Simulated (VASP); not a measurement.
A 63-atom supercell of C (diamond) holds Mg on the C site with a neighbouring C vacancy in charge state +0. It is relaxed twice with PBE, with the total moment held at 0 and at 2 μB, and the energies are then computed with HSE06 at these fixed geometries. Calculation: HSE06 screened hybrid, VASP's PBE PAW potentials (set 64) (plane waves; VASP 6.6.1). Settings: PREC = Normal, LREAL = Auto, ISYM = 0, EDIFF = 1E-5, 400 eV cut-off, 1×1×1 Γ-centred mesh, Gaussian smearing of 0.050 eV, potentials C Mg.

The supercell is sampled at Γ alone, which is coarse: total energies, pressure and levels can be off, energies of defects by several tenths of an eV.

Problem. Which spin state lies lower, and by how much?

Solution. The state with 0 μB lies lower, by 0.50 eV.

The cell is a supercell with a defect, built from C (diamond). The cell's shape and the atoms' positions come from PBE relaxations.
